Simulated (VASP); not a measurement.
VASP input:

**KPOINTS**
```
Automatic mesh
0
Gamma
10 10 10
0 0 0
```

**POSCAR**
```
BeS
1
   -0.0000000000     2.4203570467     2.4203570467
    2.4203570467    -0.0000000000     2.4203570467
    2.4203570467     2.4203570467    -0.0000000000
Be S
1 1
Direct
 -0.0309871637   0.0309871637  -0.0309871637
  0.2500000000   0.2500000000   0.2500000000
```

INCAR:
```
ALGO  =  Normal
EDIFF  =  1E-7
ENCUT  =  480
GGA  =  PS
ISIF  =  2
ISMEAR  =  0
LASPH  =  T
LCHARG  =  F
LREAL  =  F
LWAVE  =  F
NELM  =  100
PREC  =  Accurate
SIGMA  =  0.05
SYSTEM  =  BeS
```

POTCAR, in this order: Be S (PBE.64 set). Program: vasp_std.

Problem. Translate this PBEsol calculation to the unnamed code.

Solution. One equivalent input (not run):
Unnamed-code input:
```yaml
crystal:
  lattice:
    - [0.0000000, 2.4203570, 2.4203570]
    - [2.4203570, 0.0000000, 2.4203570]
    - [2.4203570, 2.4203570, 0.0000000]
  atoms:
    - { symbol: Be, position: [-0.0309872, 0.0309872, -0.0309872] }
    - { symbol: S, position: [0.2500000, 0.2500000, 0.2500000] }
kpoints:
  mp_grid: { grid: [10, 10, 10] }
hamiltonian:
  xc: pbesol
  pseudopotentials: { kind: paw }
scf:
  occupations: { method: gaussian, width: 0.05 }
  max_iter: 100
output: { forces: true, stress: true, eigenvalues: true }
```
Limits of the translation: each code has its own PAW files, so the cut-off isn't converted (ENCUT is set for VASP's; basis.ecutwfc is left out, and the unnamed code then takes the one that its files recommend); the unnamed code stops its SCF on the density residual and VASP on the energy change (EDIFF).

The compound is BeS in the zinc blende structure. This cell was strained or had an atom moved on purpose.
